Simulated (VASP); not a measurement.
Method: PBEsol GGA with spin-orbit coupling, VASP's PBE PAW potentials (set 64) (plane waves; VASP).

A VASP calculation is set up with these files.

**INCAR**
```
SYSTEM  =  TlCl
PREC  =  Accurate; ENCUT  =  400; LREAL  =  .False.
LASPH  =  .True.
EDIFF  =  1E-6; NELM  =  100; ALGO  =  Normal
LMAXMIX  =  4
ISMEAR  =  0; SIGMA  =  0.05
GGA  =  PS; GGA_COMPAT  =  .False.
MAGMOM  =  0 0 0 0 0 0
LSORBIT  =  .True.
LWAVE  =  .False.; LCHARG  =  .False.
```

**POSCAR**
```
TlCl
1
    3.7676659106     0.0000000000     0.0000000000
    0.0000000000     3.7676659106     0.0000000000
    0.0000000000     0.0000000000     3.7676659106
Tl Cl
1 1
Direct
  0.0000000000   0.0000000000   0.0000000000
  0.5000000000   0.5000000000   0.5000000000
```

File KPOINTS_OPT:
```
k-points along high-symmetry lines
8
Line-mode
Reciprocal
  0.000000   0.000000   0.000000 ! GAMMA
  0.000000   0.500000   0.000000 ! X

  0.000000   0.500000   0.000000 ! X
  0.500000   0.500000   0.000000 ! M

  0.500000   0.500000   0.000000 ! M
  0.000000   0.000000   0.000000 ! GAMMA

  0.000000   0.000000   0.000000 ! GAMMA
  0.500000   0.500000   0.500000 ! R

  0.500000   0.500000   0.500000 ! R
  0.000000   0.500000   0.000000 ! X

  0.500000   0.500000   0.500000 ! R
  0.500000   0.500000   0.000000 ! M
```

**KPOINTS**
```
kpoints
0
Gamma
 6 6 6
```

POTCAR, in this order: Tl_d Cl (PBE.64 set). Program: vasp_ncl.

Output of the run:

**OSZICAR**
```
       N       E                     dE             d eps       ncg     rms          rms(c)
DAV:   1     0.990045994473E+02    0.99005E+02   -0.87189E+03  1160   0.104E+03
DAV:   2    -0.156767911624E+01   -0.10057E+03   -0.97325E+02  1324   0.250E+02
DAV:   3    -0.689296897322E+01   -0.53253E+01   -0.52985E+01  1268   0.508E+01
DAV:   4    -0.694535700417E+01   -0.52388E-01   -0.52373E-01  1224   0.597E+00
DAV:   5    -0.694613418915E+01   -0.77718E-03   -0.77718E-03  1236   0.738E-01    0.409E+00
DAV:   6    -0.667169529663E+01    0.27444E+00   -0.45898E-01  1236   0.487E+00    0.262E+00
DAV:   7    -0.665586154055E+01    0.15834E-01   -0.11273E-01  1188   0.193E+00    0.164E+00
DAV:   8    -0.665417960341E+01    0.16819E-02   -0.70913E-03  1232   0.565E-01    0.849E-01
DAV:   9    -0.665356936721E+01    0.61024E-03   -0.36521E-03  1164   0.522E-01    0.133E-01
DAV:  10    -0.665348912552E+01    0.80242E-04   -0.40927E-04  1224   0.141E-01    0.643E-02
DAV:  11    -0.665353966229E+01   -0.50537E-04   -0.77863E-05  1168   0.588E-02    0.213E-02
DAV:  12    -0.665353933160E+01    0.33069E-06   -0.67845E-06  1284   0.177E-02
   1 F= -.66535393E+01 E0= -.66535393E+01  d E =-.509135E-11  mag=     0.0000    -0.0000     0.0000
       N       E                     dE             ncg
       N       E                     dE             ncg
       N       E                     dE             ncg
```

**OUTCAR**
```
------------------------ aborting loop because EDIFF is reached ----------------------------------------
  FORCE on cell =-STRESS in cart. coord.  units (eV):
  Direction    XX          YY          ZZ          XY          YZ          ZX
  --------------------------------------------------------------------------------------
  Total       -0.0507896     -0.0507896     -0.0507896      0.0000000      0.0000000     -0.0000000
  in kB       -1.5214865     -1.5214865     -1.5214865      0.0000000      0.0000000     -0.0000000
  external PRESSURE =      -1.5214865 kB  Pullay stress =       0.0000000 kB
  volume of cell :       53.48
      direct lattice vectors                 reciprocal lattice vectors
     3.767665911  0.000000000  0.000000000     0.265416314  0.000000000  0.000000000
     0.000000000  3.767665911  0.000000000     0.000000000  0.265416314  0.000000000
     0.000000000  0.000000000  3.767665911     0.000000000  0.000000000  0.265416314
  FREE ENERGIE OF THE ION-ELECTRON SYSTEM (eV)
  ---------------------------------------------------
  free  energy   TOTEN  =        -6.6535393316 eV

  energy  without entropy=       -6.6535393316  energy(sigma->0) =       -6.65353933

 Ion:    1  E_soc:     -0.3686658

 Ion:    2  E_soc:     -0.0041815
```
(Selected blocks of OUTCAR.)

The compound is TlCl in the CsCl type structure. It was relaxed first, which changed the volume by -6 %.
